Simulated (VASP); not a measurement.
# SrCa (R-3m) in VASP: a series of runs

The runs below take SrCa through single point, relaxation of cell and atoms, with PBEsol.

All numbers are computed with VASP 6.6.1; they aren't measurements. Logs are shortened: lines on timing, memory, paths and dates and some standing lists are left out, and cuts for length are marked.

**1. The cell of the first run**

The structure is trigonal, space group R-3m (No. 166). The conventional cell has a = 4.029 Å, b = 4.029 Å, c = 19.634 Å, α = 90.00°, β = 90.00°, γ = 120.00°. Within 5.3 Å of Ca (site symmetry -3m) lie 6 Sr at 4.01 Å and 6 Ca at 4.03 Å. Within 5.3 Å of Sr (site symmetry -3m) lie 6 Ca at 4.01 Å and 6 Sr at 4.03 Å.

**2. Single point, PBEsol**

The input, INCAR:

```
ALGO = Normal ; EDIFF = 1E-6
ENCUT = 520 ; GGA = PS
ISIF = 2 ; ISMEAR = 0
LASPH = T ; LCHARG = F
LREAL = F ; LWAVE = F
NBANDS = 17 ; NELM = 100
PREC = Accurate ; SIGMA = 0.1
```

The input, KPOINTS:

```
k-points
0
Gamma
  9 9 9
```

The input, POSCAR:

```
SrCa
1.0
    5.6777324902      2.8291007988      2.8291007988
    2.8291007988      5.6777324902      2.8291007988
    2.8291007988      2.8291007988      5.6777324902
Ca Sr
1 1
Direct
    0.0000000000      0.0000000000      0.0000000000
    0.5000000000      0.5000000000      0.5000000000
```

Potentials or basis: VASP PAW PBE potentials, release 64 (Ca_sv, Sr_sv).

Launch:

```console
$ cat potpaw_PBE.64/Ca_sv/POTCAR potpaw_PBE.64/Sr_sv/POTCAR > POTCAR
$ mpirun -np 1 vasp_std > vasp.out
```

OUTCAR:

```text
EDIFF = 1E-6
   ENCUT = 520
   GGA = PS
   ISIF = 2
   ISMEAR = 0
   LASPH = T
   LREAL = F
   NELM = 100
   PREC = Accurate

 ion  position               nearest neighbor table
   1  0.000  0.000  0.000-   2 4.01   2 4.01   2 4.01   2 4.01   2 4.01   2 4.01
   2  0.500  0.500  0.500-   1 4.01   1 4.01   1 4.01   1 4.01   1 4.01   1 4.01

  LATTYP: Found a trigonal (rhomboedric) cell.
 ALAT       =     6.9458094481
 COS(alpha) =     0.8317996583

  Lattice vectors:

 A1 = (   5.6777324902,   2.8291007988,   2.8291007988)
 A2 = (   2.8291007988,   5.6777324902,   2.8291007988)
 A3 = (   2.8291007988,   2.8291007988,   5.6777324902)

Analysis of symmetry for initial positions (statically):
=====================================================================
 Subroutine PRICEL returns:
 Original cell was already a primitive cell.

 Routine SETGRP: Setting up the symmetry group for a
 trigonal (rhombohedral) supercell.

 Subroutine GETGRP returns: Found 12 space group operations
 (whereof 12 operations were pure point group operations)
 out of a pool of 12 trial point group operations.

The static configuration has the point symmetry D_3d.

Analysis of symmetry for dynamics (positions and initial velocities):
=====================================================================
 Subroutine PRICEL returns:
 Original cell was already a primitive cell.

 Routine SETGRP: Setting up the symmetry group for a
 trigonal (rhombohedral) supercell.

 Subroutine GETGRP returns: Found 12 space group operations
 (whereof 12 operations were pure point group operations)
 out of a pool of 12 trial point group operations.

The dynamic configuration has the point symmetry D_3d.

 Subroutine INISYM returns: Found 12 space group operations
 (whereof 12 operations are pure point group operations),
 and found     1 'primitive' translations

----------------------------------------------------------------------------------------

                                     Primitive cell

  volume of cell :      91.9877

  direct lattice vectors                    reciprocal lattice vectors
     5.677732490  2.829100799  2.829100799     0.263435506 -0.087610227 -0.087610227
     2.829100799  5.677732490  2.829100799    -0.087610227  0.263435506 -0.087610227
     2.829100799  2.829100799  5.677732490    -0.087610227 -0.087610227  0.263435506

  length of vectors
     6.945809448  6.945809448  6.945809448     0.291117450  0.291117450  0.291117450

  position of ions in fractional coordinates (direct lattice)
     0.000000000  0.000000000  0.000000000
     0.500000000  0.500000000  0.500000000

  ion indices of the primitive-cell ions
   primitive index   ion index
                 1           1
                 2           2

----------------------------------------------------------------------------------------

 KPOINTS: k-points

Automatic generation of k-mesh.
 Grid dimensions read from file:
 generate k-points for:    9    9    9

 Generating k-lattice:

  Cartesian coordinates                     Fractional coordinates (reciprocal lattice)
     0.029270612 -0.009734470 -0.009734470     0.111111111  0.000000000  0.000000000
    -0.009734470  0.029270612 -0.009734470     0.000000000  0.111111111  0.000000000
    -0.009734470 -0.009734470  0.029270612     0.000000000  0.000000000  0.111111111

  Length of vectors
     0.032346383  0.032346383  0.032346383

  Shift w.r.t. Gamma in fractional coordinates (k-lattice)
     0.000000000  0.000000000  0.000000000

 Subroutine IBZKPT returns following result:
 ===========================================

 Found     85 irreducible k-points:

 Following reciprocal coordinates:
            Coordinates               Weight
  0.000000  0.000000  0.000000      1.000000
  0.111111  0.000000  0.000000      6.000000
  0.222222  0.000000  0.000000      6.000000
  0.333333 -0.000000 -0.000000      6.000000
  0.444444  0.000000  0.000000      6.000000
  0.111111  0.111111  0.000000      6.000000
[... 16 lines left out ...]
 -0.333333  0.333333  0.000000      6.000000
  0.444444  0.444444  0.000000      6.000000
 [... further k-points ...]
   k-points           NKPTS =     85   k-points in BZ     NKDIM =     85   number of bands    NBANDS=     17
   number of dos      NEDOS =    301   number of ions     NIONS =      2
   total plane-waves  NPLWV = 157464
   dimension x,y,z NGX =    54 NGY =   54 NGZ =   54
   dimension x,y,z NGXF=   108 NGYF=  108 NGZF=  108
   ions per type =               1   1
   NGX,Y,Z   is equivalent  to a cutoff of  12.92, 12.92, 12.92 a.u.
   NGXF,Y,Z  is equivalent  to a cutoff of  25.85, 25.85, 25.85 a.u.
 SYSTEM =  unknown system
   PREC   = accura    normal or accurate (medium, high low for compatibility)
   ISTART =      0    job   : 0-new  1-cont  2-samecut
   ICHARG =      2    charge: 1-file 2-atom 10-const
   ISPIN  =      1    spin polarized calculation?
   LNONCOLLINEAR =      F non collinear calculations
   LSORBIT =      F    spin-orbit coupling
   LASPH  =      T    aspherical Exc in radial PAW
   ENCUT  =  520.0 eV  38.22 Ry    6.18 a.u.  12.91 12.91 12.91*2*pi/ulx,y,z
   NELM   =    100;   NELMIN=  2; NELMDL= -5     # of ELM steps
   EDIFF  = 0.1E-05   stopping-criterion for ELM
   LREAL  =      F    real-space projection
   EDIFFG = 0.1E-04   stopping-criterion for IOM
   NSW    =      0    number of steps for IOM
   IBRION =     -1    ionic relax: 0-MD 1-quasi-New 2-CG
   NFREE  =      0    steps in history (QN), initial steepest desc. (CG)
   ISIF   =      2    stress and relaxation
   ISYM   =      2    0-nonsym 1-usesym 2-fastsym
   POTIM  = 0.5000    time-step for ionic-motion
   TEBEG  =    0.0;   TEEND  =   0.0 temperature during run
   PSTRESS=    0.0 pullay stress
   NELECT =      20.0000    total number of electrons
   NUPDOWN=      -1.0000    fix difference up-down
   EMIN   =  10.00;   EMAX   =-10.00  energy-range for DOS
   EFERMI =   0.00;   METHOD = LEGACY
   ISMEAR =     0;   SIGMA  =   0.10  broadening in eV -4-tet -1-fermi 0-gaus
   EFERMI_NEDOS =   21; number of points for ismear=-14 and -15
   IALGO  =     38    algorithm
   IMIX   =      4    mixing-type and parameters
     AMIX     =   0.40;   BMIX     =  1.00
     AMIX_MAG =   1.60;   BMIX_MAG =  1.00
  volume/ion in A,a.u.               =      45.99       310.38
  Fermi-wavevector in a.u.,A,eV,Ry     =   0.984407  1.860260 13.184833  0.969058
  Thomas-Fermi vector in A             =   2.115638
   LORBIT       =      0    0 simple, 1 ext, 2 COOP (PROOUT), +10 PAW based schemes
   GGA     = PS    functional components
   LHFCALC =     F    Hartree Fock is set to
   AEXX    =    0.0000 exact exchange contribution
   IVDW    =     0    specifies the selected vdW correction
   LEPSILON=     F    determine dielectric tensor
   LRPA    =     F    only Hartree local field effects (RPA)
 non-spin polarized calculation
 Gauss-broadening in eV      SIGMA  =   0.10
  energy-cutoff  :      520.00
  volume of cell :       91.99
 maximum number of plane-waves:      2498
 NGX is ok and might be reduce to    54
   NGX = 25   NGY = 25   NGZ = 25

 number of electron      20.0000001 magnetization

 Free energy of the ion-electron system (eV)
  ---------------------------------------------------
  ext. energy  EPLUGINS =         0.00000000
  ---------------------------------------------------
  free energy    TOTEN  =        -3.92886262 eV

  energy without entropy =       -3.91325759  energy(sigma->0) =       -3.92106010

 E-fermi :   1.8617     XC(G=0):  -7.7754

 val. band max:        1.8615989680   @ k =  -0.3333   0.1111  -0.0000
 cond. band min:       1.8623472488   @ k =  -0.3333   0.3333   0.0000
 fundamental gap:      0.0007482808
 Fermi energy:         1.8617340275

 k-point     1 :       0.0000    0.0000    0.0000
  band No.  band energies     occupation
      1     -40.1274      2.00000
      2     -34.3445      2.00000
      3     -21.2046      2.00000
      4     -21.1421      2.00000
      5     -21.1421      2.00000
      6     -16.3684      2.00000
[... 9 lines left out ...]
     16       4.2155      0.00000
     17       5.4561      0.00000

 k-point     2 :       0.1111    0.0000    0.0000
  band No.  band energies     occupation
      1     -40.1267      2.00000
      2     -34.3420      2.00000
      3     -21.2033      2.00000
      4     -21.1512      2.00000
      5     -21.1443      2.00000
      6     -16.3639      2.00000
[... 9 lines left out ...]
     16       4.2988      0.00000
     17       5.2608      0.00000

 k-point     3 :       0.2222    0.0000    0.0000
  band No.  band energies     occupation
      1     -40.1249      2.00000
      2     -34.3358      2.00000
      3     -21.1999      2.00000
      4     -21.1741      2.00000
      5     -21.1499      2.00000
      6     -16.3555      2.00000
[... 9 lines left out ...]
     16       4.5207      0.00000
     17       4.9473      0.00000

 k-point     4 :       0.3333   -0.0000   -0.0000
  band No.  band energies     occupation
      1     -40.1229      2.00000
      2     -34.3288      2.00000
      3     -21.2000      2.00000
      4     -21.1960      2.00000
      5     -21.1562      2.00000
      6     -16.4474      2.00000
[... 9 lines left out ...]
     16       4.8948      0.00000
     17       5.2460      0.00000
[... 343 lines left out ...]
      1     -40.1210      2.00000
      2     -34.3221      2.00000
      3     -21.2076      2.00000
      4     -21.1926      2.00000
      5     -21.1792      2.00000
      6     -16.4713      2.00000
[... 9 lines left out ...]
     16       5.1845      0.00000
     17       5.7645      0.00000

 k-point    23 :      -0.3333    0.3333    0.0000
  band No.  band energies     occupation
      1     -40.1206      2.00000
      2     -34.3209      2.00000
      3     -21.1962      2.00000
      4     -21.1960      2.00000
      5     -21.1919      2.00000
      6     -16.4314      2.00000
[... 9 lines left out ...]
     16       4.9549      0.00000
     17       5.5287      0.00000

 k-point    24 :       0.4444    0.4444    0.0000
  band No.  band energies     occupation
      1     -40.1216      2.00000
      2     -34.3242      2.00000
      3     -21.2171      2.00000
      4     -21.1938      2.00000
      5     -21.1604      2.00000
      6     -16.5049      2.00000
[... 9 lines left out ...]
     16       5.6347      0.00000
     17       5.9906      0.00000

 [... further k-points ...]
[... 5 lines left out ...]
  --------------------------------------------------------------------------------------
  -------------------------------------------------------------------------------------
  Total        0.0016447      0.0016447      0.0016447      0.0009887      0.0009887      0.0009887
  in kB        0.0286463      0.0286463      0.0286463      0.0172209      0.0172209      0.0172209
  external PRESSURE =       0.0286463 kB  Pullay stress =       0.0000000 kB

 VOLUME and BASIS-vectors are now :
 -----------------------------------------------------------------------------
  energy-cutoff  :      520.00
  volume of cell :       91.99
      direct lattice vectors                 reciprocal lattice vectors
     5.677732490  2.829100799  2.829100799     0.263435506 -0.087610227 -0.087610227
     2.829100799  5.677732490  2.829100799    -0.087610227  0.263435506 -0.087610227
     2.829100799  2.829100799  5.677732490    -0.087610227 -0.087610227  0.263435506

 POSITION                                       TOTAL-FORCE (eV/Angst)
 -----------------------------------------------------------------------------------
      0.00000      0.00000      0.00000        -0.000000     -0.000000      0.000000
      5.66797      5.66797      5.66797         0.000000      0.000000     -0.000000
 -----------------------------------------------------------------------------------
    total drift:                                0.000000     -0.000000      0.000000

  FREE ENERGIE OF THE ION-ELECTRON SYSTEM (eV)
  ---------------------------------------------------
  free  energy   TOTEN  =        -3.9288626166 eV

  energy  without entropy=       -3.9132575887  energy(sigma->0) =       -3.92106010
```

It took 4.8 min on 1 thread of Intel Xeon Platinum 8488C (Sapphire Rapids), shared host; peak memory 0.47 GiB.

What came out:

```
Free energy            : -3.9289 eV
Pressure               : 0.0 GPa
Band gap on the k mesh : zero (bands 10 and 11 overlap by 0.08 eV)
```

Caveat: the PAW data sets were made with another functional, which shifts forces and pressure a little.

**3. Relaxation of cell and atoms, PBEsol**

This run uses another cell than the first one, of 49.81 Å³/atom.

The input, INCAR:

```
PREC = Accurate
ENCUT = 600
EDIFF = 1E-6
ISMEAR = 0
SIGMA = 0.1
LREAL = F
LASPH = T
NELM = 60
ALGO = Fast
ISIF = 3
LWAVE = F
LCHARG = F
GGA = PS
IBRION = 2
NSW = 100
EDIFFG = -0.005
```

The input, KPOINTS:

```
Automatic mesh
0
Gamma
  9 9 9
```

The input, POSCAR:

```
SrCa
1.0
    5.8407000000      2.9203500000      2.9203500000
    2.9203500000      5.8407000000      2.9203500000
    2.9203500000      2.9203500000      5.8407000000
Ca Sr
1 1
Direct
    0.0000000000      0.0000000000      0.0000000000
    0.5000000000      0.5000000000      0.5000000000
```

Potentials or basis: VASP PAW PBE potentials, release 64 (Ca_sv, Sr_sv).

Launch:

```console
$ cat potpaw_PBE.64/Ca_sv/POTCAR potpaw_PBE.64/Sr_sv/POTCAR > POTCAR
$ mpirun -np 1 vasp_std > vasp.out
```

OUTCAR:

```text
PREC = Accurate
   ENCUT = 600
   EDIFF = 1E-6
   ISMEAR = 0
   LREAL = F
   LASPH = T
   NELM = 60
   ISIF = 3
   GGA = PS
   IBRION = 2
   NSW = 100
   EDIFFG = -0.005

 ion  position               nearest neighbor table
   1  0.000  0.000  0.000-   2 4.13   2 4.13   2 4.13   2 4.13   2 4.13   2 4.13
   2  0.500  0.500  0.500-   1 4.13   1 4.13   1 4.13   1 4.13   1 4.13   1 4.13

  LATTYP: Found a trigonal (rhomboedric) cell.
 ALAT       =     7.1533673703
 COS(alpha) =     0.8333333333

  Lattice vectors:

 A1 = (   5.8407000000,   2.9203500000,   2.9203500000)
 A2 = (   2.9203500000,   5.8407000000,   2.9203500000)
 A3 = (   2.9203500000,   2.9203500000,   5.8407000000)

Analysis of symmetry for initial positions (statically):
=====================================================================
 Subroutine PRICEL returns:
[... 308 lines left out ...]
      8     -16.2522      2.00000
      9      -2.0565      2.00000
     10       0.7568      2.00000
     11       1.9086      0.43587
     12       4.0111      0.00000
     13       4.0113      0.00000
     14       4.1988      0.00000
[... 377 lines left out ...]
      1     -40.1356      2.00000
      2     -34.3366      2.00000
      3     -21.2311      2.00000
      4     -21.2072      2.00000
      5     -21.1746      2.00000
      6     -16.5170      2.00000
      7     -16.3413      2.00000
      8     -16.3145      2.00000
      9       0.5271      2.00000
     10       1.2324      2.00000
     11       1.9823      0.06857
     12       2.3045      0.00000
     13       3.0183      0.00000
     14       4.0462      0.00000

 [... further k-points ...]

------------------------ aborting loop because EDIFF is reached ----------------------------------------

  FORCE on cell =-STRESS in cart. coord.  units (eV):
  Direction    XX          YY          ZZ          XY          YZ          ZX
  --------------------------------------------------------------------------------------
  -------------------------------------------------------------------------------------
  Total       -0.0058673     -0.0058673     -0.0058673     -0.0068344     -0.0068344     -0.0068344
  in kB       -0.1019739     -0.1019739     -0.1019739     -0.1187810     -0.1187810     -0.1187810
  external PRESSURE =      -0.1019739 kB  Pullay stress =       0.0000000 kB
[... 17 lines left out ...]
  FREE ENERGIE OF THE ION-ELECTRON SYSTEM (eV)
  ---------------------------------------------------
  free  energy   TOTEN  =        -3.9291214933 eV

  energy  without entropy=       -3.9134046734  energy(sigma->0) =       -3.92126308

 reached required accuracy - stopping structural energy minimisation
```

CONTCAR:

```text
SrCa
   1.00000000000000
     5.6848111980621345    2.8356624798237089    2.8356624798237089
     2.8356624798237089    5.6848111980621345    2.8356624798237089
     2.8356624798237089    2.8356624798237089    5.6848111980621345
  Ca              Sr
     1     1
Direct
     1.0000000000000000    1.0000000000000000    0.0000000000000000
     0.5000000000000000    0.5000000000000000    0.5000000000000000

  0.00000000E+00  0.00000000E+00  0.00000000E+00
  0.00000000E+00  0.00000000E+00  0.00000000E+00
```

It took 46 min on 1 thread of Intel Xeon Platinum 8488C (Sapphire Rapids), shared host; peak memory 0.66 GiB.

Results:

| Item | Value |
| --- | --- |
| Free energy | -3.9291 eV |
| Relaxed volume | 46.09 Å³/atom |
| Relaxed cell | a = 6.957 Å, b = 6.957 Å, c = 6.957 Å, α = 33.67°, β = 33.67°, γ = 33.67° |
| Space group after relaxing (to 0.1 Å) | R-3m (No. 166) |
| Energy gained by relaxing | 12.3 meV/atom |
| Ionic steps | 4 |
| Pressure after relaxing | 0.0 GPa |
| Band gap on the k mesh | zero (bands 10 and 11 overlap by 0.08 eV) |

The path:
```csv
step,energy change (eV),largest force (eV/Å),pressure (GPa),volume (Å³)
1,0.0000,0.0000,-1.01,99.62
2,-0.0202,0.0000,-0.41,95.18
3,-0.0242,0.0000,-0.10,92.93
4,-0.0246,0.0000,-0.01,92.19
```

Final structure:
```
CELL_PARAMETERS angstrom
5.68481 2.83566 2.83566
2.83566 5.68481 2.83566
2.83566 2.83566 5.68481
ATOMIC_POSITIONS crystal
Ca 0.00000 0.00000 0.00000
Sr 0.50000 0.50000 0.50000
```

Levels at points of the mesh, in eV from the Fermi level:
| k point | band 7 | band 8 | band 9 | band 10 | band 11 | band 12 | band 13 | band 14 |
| --- | --- | --- | --- | --- | --- | --- | --- | --- |
| (0.00, 0.00, 0.00) | -18.11 | -18.11 | -3.91 | -1.10 | 0.06 | 2.16 | 2.16 | 2.35 |

Caveat: the PAW data sets were made with another functional, which shifts forces and pressure a little.
